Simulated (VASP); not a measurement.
# RuSe (F-43m) in VASP: notebook

Runs on RuSe. Level: PBE. Tasks: single point.

Program: VASP 6.6.1. These are calculated values, not measurements. Logs are shortened: lines on timing, memory, paths and dates and some standing lists are left out, and cuts for length are marked.

### Step 1. The crystal as given

It takes space group F-43m (No. 216, cubic). Conventional cell: a = 5.813 Å, b = 5.813 Å, c = 5.813 Å, α = 90.00°, β = 90.00°, γ = 90.00°. Ru (site symmetry -43m) has 4 Se at 2.52 Å as nearest neighbours. Se (site symmetry -43m) is surrounded by 4 Ru at 2.52 Å.

The cell comes from a database or a generator and needn't be the stable form of this composition.

### Step 2. Single point, PBE, collinear spin, ferromagnetic start

Input file INCAR:

```
SYSTEM = RuSe
  ALGO = Normal
  EDIFF = 1E-6
  ENCUT = 520
  GGA = PE
  ISIF = 2
  ISMEAR = 0
  ISPIN = 2
  LASPH = .TRUE.
  LCHARG = .TRUE.
  LELF = .TRUE.
  LMAXMIX = 4
  LORBIT = 11
  LREAL = .FALSE.
  LVHAR = .TRUE.
  LWAVE = .FALSE.
  MAGMOM = 1 0
  NELM = 100
  PREC = Accurate
  SIGMA = 0.05
```

Input file KPOINTS:

```
k-points
0
G
  6 6 6
  0 0 0
```

Input file POSCAR:

```
RuSe
1.0
    0.0000000000      2.9063344000      2.9063344000
    2.9063344000      0.0000000000      2.9063344000
    2.9063344000      2.9063344000      0.0000000000
Ru Se
1 1
Direct
    0.0000000000      0.0000000000      0.0000000000
    0.2500000000      0.2500000000      0.2500000000
```

Potentials or basis: VASP PAW PBE potentials, release 64 (Ru_pv, Se).

Launch:

```sh
> cat potpaw_PBE.64/Ru_pv/POTCAR potpaw_PBE.64/Se/POTCAR > POTCAR
> mpirun -np 1 vasp_std > vasp.out
```

OUTCAR:

```text
SYSTEM = RuSe
   EDIFF = 1E-6
   ENCUT = 520
   GGA = PE
   ISIF = 2
   ISMEAR = 0
   ISPIN = 2
   LASPH = .TRUE.
   LORBIT = 11
   LREAL = .FALSE.
   NELM = 100
   PREC = Accurate

 ion  position               nearest neighbor table
   1  0.000  0.000  0.000-   2 2.52   2 2.52   2 2.52   2 2.52
   2  0.250  0.250  0.250-   1 2.52   1 2.52   1 2.52   1 2.52

  LATTYP: Found a face centered cubic cell.
 ALAT       =     5.8126688000

  Lattice vectors:

 A1 = (   0.0000000000,   2.9063344000,   2.9063344000)
 A2 = (   2.9063344000,   0.0000000000,   2.9063344000)
 A3 = (   2.9063344000,   2.9063344000,   0.0000000000)

Analysis of symmetry for initial positions (statically):
=====================================================================
 Subroutine PRICEL returns:
 Original cell was already a primitive cell.

 Routine SETGRP: Setting up the symmetry group for a
 face centered cubic supercell.

 Subroutine GETGRP returns: Found 24 space group operations
 (whereof 24 operations were pure point group operations)
 out of a pool of 48 trial point group operations.

The static configuration has the point symmetry T_d .

Analysis of symmetry for dynamics (positions and initial velocities):
=====================================================================
 Subroutine PRICEL returns:
 Original cell was already a primitive cell.

 Routine SETGRP: Setting up the symmetry group for a
 face centered cubic supercell.

 Subroutine GETGRP returns: Found 24 space group operations
 (whereof 24 operations were pure point group operations)
 out of a pool of 48 trial point group operations.

The dynamic configuration has the point symmetry T_d .

Analysis of structural, dynamic, and magnetic symmetry:
=====================================================================
 Subroutine PRICEL returns:
 Original cell was already a primitive cell.

 Routine SETGRP: Setting up the symmetry group for a
 face centered cubic supercell.

 Subroutine GETGRP returns: Found 24 space group operations
 (whereof 24 operations were pure point group operations)
 out of a pool of 48 trial point group operations.

The overall configuration has the point symmetry T_d .

 Subroutine INISYM returns: Found 24 space group operations
 (whereof 24 operations are pure point group operations),
 and found     1 'primitive' translations

----------------------------------------------------------------------------------------

                                     Primitive cell

  volume of cell :      49.0983

  direct lattice vectors                    reciprocal lattice vectors
     0.000000000  2.906334400  2.906334400    -0.172038015  0.172038015  0.172038015
     2.906334400  0.000000000  2.906334400     0.172038015 -0.172038015  0.172038015
     2.906334400  2.906334400  0.000000000     0.172038015  0.172038015 -0.172038015

  length of vectors
     4.110177525  4.110177525  4.110177525     0.297978582  0.297978582  0.297978582

  position of ions in fractional coordinates (direct lattice)
     0.000000000  0.000000000  0.000000000
     0.250000000  0.250000000  0.250000000

  ion indices of the primitive-cell ions
   primitive index   ion index
                 1           1
                 2           2

----------------------------------------------------------------------------------------

 KPOINTS: k-points

Automatic generation of k-mesh.
 Grid dimensions read from file:
 generate k-points for:    6    6    6

 Generating k-lattice:

  Cartesian coordinates                     Fractional coordinates (reciprocal lattice)
    -0.028673002  0.028673002  0.028673002     0.166666667  0.000000000  0.000000000
     0.028673002 -0.028673002  0.028673002     0.000000000  0.166666667  0.000000000
     0.028673002  0.028673002 -0.028673002     0.000000000  0.000000000  0.166666667

  Length of vectors
     0.049663097  0.049663097  0.049663097

  Shift w.r.t. Gamma in fractional coordinates (k-lattice)
     0.000000000  0.000000000  0.000000000

 Subroutine IBZKPT returns following result:
 ===========================================

 Found     16 irreducible k-points:

 Following reciprocal coordinates:
            Coordinates               Weight
  0.000000  0.000000  0.000000      1.000000
  0.166667  0.000000  0.000000      8.000000
  0.333333  0.000000  0.000000      8.000000
  0.500000  0.000000  0.000000      4.000000
  0.166667  0.166667  0.000000      6.000000
  0.333333  0.166667  0.000000     24.000000
[... 8 lines left out ...]
 -0.333333  0.333333  0.166667     24.000000
 -0.333333  0.500000  0.166667     12.000000
   k-points           NKPTS =     16   k-points in BZ     NKDIM =     16   number of bands    NBANDS=     15
   number of dos      NEDOS =    301   number of ions     NIONS =      2
   total plane-waves  NPLWV =  32768
   dimension x,y,z NGX =    32 NGY =   32 NGZ =   32
   dimension x,y,z NGXF=    64 NGYF=   64 NGZF=   64
   ions per type =               1   1
   NGX,Y,Z   is equivalent  to a cutoff of  12.94, 12.94, 12.94 a.u.
   NGXF,Y,Z  is equivalent  to a cutoff of  25.89, 25.89, 25.89 a.u.
 SYSTEM =  RuSe
   PREC   = accura    normal or accurate (medium, high low for compatibility)
   ISTART =      0    job   : 0-new  1-cont  2-samecut
   ICHARG =      2    charge: 1-file 2-atom 10-const
   ISPIN  =      2    spin polarized calculation?
   LNONCOLLINEAR =      F non collinear calculations
   LSORBIT =      F    spin-orbit coupling
   LASPH  =      T    aspherical Exc in radial PAW
   ENCUT  =  520.0 eV  38.22 Ry    6.18 a.u.   7.64  7.64  7.64*2*pi/ulx,y,z
   NELM   =    100;   NELMIN=  2; NELMDL= -5     # of ELM steps
   EDIFF  = 0.1E-05   stopping-criterion for ELM
   LREAL  =      F    real-space projection
   EDIFFG = 0.1E-04   stopping-criterion for IOM
   NSW    =      0    number of steps for IOM
   IBRION =     -1    ionic relax: 0-MD 1-quasi-New 2-CG
   NFREE  =      0    steps in history (QN), initial steepest desc. (CG)
   ISIF   =      2    stress and relaxation
   ISYM   =      2    0-nonsym 1-usesym 2-fastsym
   POTIM  = 0.5000    time-step for ionic-motion
   TEBEG  =    0.0;   TEEND  =   0.0 temperature during run
   PSTRESS=    0.0 pullay stress
   NELECT =      20.0000    total number of electrons
   NUPDOWN=      -1.0000    fix difference up-down
   EMIN   =  10.00;   EMAX   =-10.00  energy-range for DOS
   EFERMI =   0.00;   METHOD = LEGACY
   ISMEAR =     0;   SIGMA  =   0.05  broadening in eV -4-tet -1-fermi 0-gaus
   EFERMI_NEDOS =   21; number of points for ismear=-14 and -15
   IALGO  =     38    algorithm
   IMIX   =      4    mixing-type and parameters
     AMIX     =   0.40;   BMIX     =  1.00
     AMIX_MAG =   1.60;   BMIX_MAG =  1.00
  volume/ion in A,a.u.               =      24.55       165.67
  Fermi-wavevector in a.u.,A,eV,Ry     =   1.213564  2.293303 20.037802  1.472737
  Thomas-Fermi vector in A             =   2.349012
   LORBIT       =     11    0 simple, 1 ext, 2 COOP (PROOUT), +10 PAW based schemes
   GGA     = PE    functional components
   LHFCALC =     F    Hartree Fock is set to
   AEXX    =    0.0000 exact exchange contribution
   IVDW    =     0    specifies the selected vdW correction
   LEPSILON=     F    determine dielectric tensor
   LRPA    =     F    only Hartree local field effects (RPA)
 spin polarized calculation
 Gauss-broadening in eV      SIGMA  =   0.05
  energy-cutoff  :      520.00
  volume of cell :       49.10
 maximum number of plane-waves:      1363
 NGX is ok and might be reduce to    32
   NGX = 15   NGY = 15   NGZ = 15

 number of electron      20.0000004 magnetization      -0.0005861

 number of electron      20.0000004 magnetization       0.0001815

 Free energy of the ion-electron system (eV)
  ---------------------------------------------------
  ext. energy  EPLUGINS =         0.00000000
  ---------------------------------------------------
  free energy    TOTEN  =       -12.08235337 eV

  energy without entropy =      -12.08062925  energy(sigma->0) =      -12.08149131

 E-fermi :   4.6320     XC(G=0):  -9.7613

 val. band max:        4.5356346687   @ k =  -0.3333   0.3333   0.1667
 cond. band min:       4.6720428518   @ k =   0.5000   0.3333   0.1667
 fundamental gap:      0.1364081832
 Fermi energy:         4.6319538376

 spin component 1

 k-point     1 :       0.0000    0.0000    0.0000
  band No.  band energies     occupation
      1     -37.7254      1.00000
      2     -37.7254      1.00000
      3     -37.7254      1.00000
      4      -9.5930      1.00000
      5       0.1282      1.00000
      6       0.1282      1.00000
      7       0.1282      1.00000
      8       3.2718      1.00000
      9       3.2718      1.00000
     10       6.0503      0.00000
     11       7.2438      0.00000
     12       7.2438      0.00000
     13       7.2438      0.00000
     14      11.7021      0.00000
     15      11.7021      0.00000
[... 253 lines left out ...]
 k-point    16 :      -0.3333    0.5000    0.1667
  band No.  band energies     occupation
      1     -37.7358      1.00000
      2     -37.7310      1.00000
      3     -37.7297      1.00000
      4      -8.9251      1.00000
      5      -0.4429      1.00000
      6       0.4563      1.00000
      7       0.9682      1.00000
      8       2.9441      1.00000
      9       3.2028      1.00000
     10       3.7379      1.00000
     11       4.2483      1.00000
     12       5.0609      0.00000
     13      10.1969      0.00000
     14      11.3956      0.00000
     15      13.1861      0.00000
 Fermi energy:         4.6319538376

 spin component 2

 k-point     1 :       0.0000    0.0000    0.0000
  band No.  band energies     occupation
      1     -37.7253      1.00000
      2     -37.7253      1.00000
      3     -37.7253      1.00000
      4      -9.5930      1.00000
      5       0.1282      1.00000
      6       0.1282      1.00000
      7       0.1282      1.00000
      8       3.2719      1.00000
      9       3.2719      1.00000
     10       6.0503      0.00000
     11       7.2439      0.00000
     12       7.2439      0.00000
     13       7.2439      0.00000
     14      11.7021      0.00000
     15      11.7021      0.00000
[... 253 lines left out ...]
 k-point    16 :      -0.3333    0.5000    0.1667
  band No.  band energies     occupation
      1     -37.7358      1.00000
      2     -37.7309      1.00000
      3     -37.7297      1.00000
      4      -8.9251      1.00000
      5      -0.4429      1.00000
      6       0.4563      1.00000
      7       0.9682      1.00000
      8       2.9442      1.00000
      9       3.2029      1.00000
     10       3.7380      1.00000
     11       4.2484      1.00000
     12       5.0610      0.00000
     13      10.1970      0.00000
     14      11.3957      0.00000
     15      13.1861      0.00000

------------------------ aborting loop because EDIFF is reached ----------------------------------------

  FORCE on cell =-STRESS in cart. coord.  units (eV):
  Direction    XX          YY          ZZ          XY          YZ          ZX
  --------------------------------------------------------------------------------------
  -------------------------------------------------------------------------------------
  Total       -3.8847768     -3.8847768     -3.8847768      0.0000000     -0.0000000      0.0000000
  in kB     -126.7680802   -126.7680802   -126.7680802      0.0000000     -0.0000000      0.0000000
  external PRESSURE =    -126.7680802 kB  Pullay stress =       0.0000000 kB

 VOLUME and BASIS-vectors are now :
 -----------------------------------------------------------------------------
  energy-cutoff  :      520.00
  volume of cell :       49.10
      direct lattice vectors                 reciprocal lattice vectors
     0.000000000  2.906334400  2.906334400    -0.172038015  0.172038015  0.172038015
     2.906334400  0.000000000  2.906334400     0.172038015 -0.172038015  0.172038015
     2.906334400  2.906334400  0.000000000     0.172038015  0.172038015 -0.172038015

 POSITION                                       TOTAL-FORCE (eV/Angst)
 -----------------------------------------------------------------------------------
      0.00000      0.00000      0.00000         0.000000      0.000000      0.000000
      1.45317      1.45317      1.45317        -0.000000     -0.000000     -0.000000
 -----------------------------------------------------------------------------------
    total drift:                               -0.000000     -0.000000      0.000000

  FREE ENERGIE OF THE ION-ELECTRON SYSTEM (eV)
  ---------------------------------------------------
  free  energy   TOTEN  =       -12.0823533664 eV

  energy  without entropy=      -12.0806292477  energy(sigma->0) =      -12.08149131

 total charge

# of ion       s       p       d       tot
------------------------------------------
    1        0.265   6.122   6.085  12.471
    2        1.444   2.235   0.095   3.773
--------------------------------------------------
tot          1.709   8.356   6.179  16.245

 magnetization (x)

# of ion       s       p       d       tot
------------------------------------------
    1       -0.000   0.000   0.000   0.000
    2        0.000  -0.000   0.000  -0.000
--------------------------------------------------
tot          0.000  -0.000   0.000   0.000
```

Wall time 23 s (1 thread of Intel Xeon Platinum 8488C (Sapphire Rapids), shared host); peak memory 0.2 GiB.

What came out:

```
Free energy                                           : -12.0824 eV
Pressure                                              : -12.7 GPa
Band gap on the k mesh                                : none (metal or under the smearing width)
Net moment                                            : 0.00 μB per cell
Valence electrons inside the program's atomic spheres : Ru 12.47; Se 3.77
```

Levels at points of the mesh, in eV from the Fermi level:
Spin up:
```
           k point  band 6  band 7  band 8  band 9  band 10  band 11  band 12  band 13  band 14  band 15
(0.00, 0.00, 0.00)   -4.50   -4.50   -1.36   -1.36     1.42     2.61     2.61     2.61     7.07     7.07
(0.50, 0.00, 0.00)   -4.20   -4.20   -1.19   -1.19    -1.01     1.18     1.18     3.71     7.80     7.92
(0.50, 0.50, 0.00)   -3.68   -3.68   -1.64   -0.94    -0.81    -0.32    -0.32     4.57     6.10     9.80
```
Spin down:
| k point | band 6 | band 7 | band 8 | band 9 | band 10 | band 11 | band 12 | band 13 | band 14 | band 15 |
| --- | --- | --- | --- | --- | --- | --- | --- | --- | --- | --- |
| (0.00, 0.00, 0.00) | -4.50 | -4.50 | -1.36 | -1.36 | 1.42 | 2.61 | 2.61 | 2.61 | 7.07 | 7.07 |
| (0.50, 0.00, 0.00) | -4.20 | -4.20 | -1.19 | -1.19 | -1.01 | 1.18 | 1.18 | 3.71 | 7.80 | 7.92 |
| (0.50, 0.50, 0.00) | -3.68 | -3.68 | -1.64 | -0.94 | -0.81 | -0.32 | -0.32 | 4.57 | 6.10 | 9.80 |

### Step 3. Single point, PBE, collinear spin, antiferromagnetic start

Input file INCAR:

```
SYSTEM = RuSe
  PREC = Accurate
  ENCUT = 520
  EDIFF = 1E-7
  ISMEAR = 0
  SIGMA = 0.05
  LREAL = .FALSE.
  LASPH = .TRUE.
  NELM = 60
  ALGO = Normal
  ISIF = 2
  LWAVE = .FALSE.
  LCHARG = .FALSE.
  ISPIN = 2
  MAGMOM = 1 -1 0 0
  LORBIT = 11
  LMAXMIX = 4
  GGA = PE
  NBANDS = 32
```

Input file KPOINTS:

```
Automatic mesh
0
G
  5 5 5
  0 0 0
```

Input file POSCAR:

```
RuSe
1.0
    5.8126688000      2.9063344000      2.9063344000
    2.9063344000      5.8126688000      2.9063344000
    2.9063344000      2.9063344000      5.8126688000
Ru Se
2 2
Direct
    0.0000000000      0.0000000000      0.0000000000
    0.5000000000      0.5000000000      0.5000000000
    0.1250000000      0.1250000000      0.1250000000
    0.6250000000      0.6250000000      0.6250000000
```

Potentials or basis: VASP PAW PBE potentials, release 64 (Ru_pv, Se).

Launch:

```sh
> cat potpaw_PBE.64/Ru_pv/POTCAR potpaw_PBE.64/Se/POTCAR > POTCAR
> mpirun -np 1 vasp_std > vasp.out
```

Wall time 5 min (1 thread of Intel Xeon Platinum 8488C (Sapphire Rapids), shared host); peak memory 0.55 GiB.

The run converged, but a check on its numbers failed (symmetry, net force, bounds or a known fault of this set-up), so they aren't taken as properties of the crystal.

Caveat: the result breaks the symmetry of the cell.

(Continued in part 2 of 2.)
